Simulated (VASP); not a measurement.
VASP runs on BeO (space group P6_3mc) share one base input (PBE GGA, plane waves, VASP's PBE PAW potentials (set 64)) and change the settings named in each case.

File POSCAR:
```
BeO
2.6619490
  1.0000000000   0.0000000000   0.0000000000
 -0.4999998122   0.8660252319   0.0000000000
  0.0000000000   0.0000000000   1.6241888932
Be O
2 2
Cartesian
 -0.0000003748   0.5773504433   0.0002598702
  0.5000005626   0.2886747886   0.8123543168
 -0.0000003748   0.5773504433   0.6128714370
  0.5000005626   0.2886747886   1.4249658835
```

### INCAR
```
SYSTEM  =  BeO
PREC  =  Accurate; ENCUT  =  400; LREAL  =  F
LASPH  =  T
EDIFF  =  1E-6; NELM  =  100; ALGO  =  Normal
ISMEAR  =  0; SIGMA  =  0.01
GGA  =  PE
ISIF  =  2
LWAVE  =  F; LCHARG  =  F
```

### KPOINTS
```
Regular mesh
0
G
  7 7 4
```

POTCAR, in this order: Be O (PBE.64 set). Program: vasp_std.

| change | E(σ→0) (eV/atom) | pressure (GPa) | largest force (eV/Å) |
|---|---|---|---|
| base run | -7.1125 | 6.58 | 0.022 |
| KPOINTS 4×4×3 Γ-centred mesh | -7.1100 | 6.80 | 0.037 |
| ISMEAR = -5, SIGMA removed | -7.1125 | 6.58 | 0.022 |
| GGA = PS, IVDW = 10 (refused) | - | - | - |
| ISYM = 0 | -7.1125 | 6.58 | 0.022 |
| NBANDS = 12 | -7.1125 | 6.58 | 0.022 |
| EDIFF = 1E-12 (not converged) | -7.1125 | 6.62 | 0.022 |
| ENCUT = 460 | -7.1013 | (withheld) | (withheld) |

Task: What belongs in the gaps?

Result: 
- ENCUT = 460, pressure (GPa): 12.41
- ENCUT = 460, largest force (eV/Å): 0.023

Energies of different potentials or functionals have different zeros.  The base run's pressure lies -5.83 GPa from that at 460 eV (Pulay error).

Left out are runs that ran out of time, are held back, or changed the cell or the kind of run, fixed moments of cells without a moment, rows past the twelfth, gaps on odd meshes, pressures of charged cells and columns that move by less than the noise.

The structure comes from a computed database's BeO entry; how it stands against other phases isn't given here. The cell was not relaxed at this level, its lattice was scaled by up to 2.5 %.
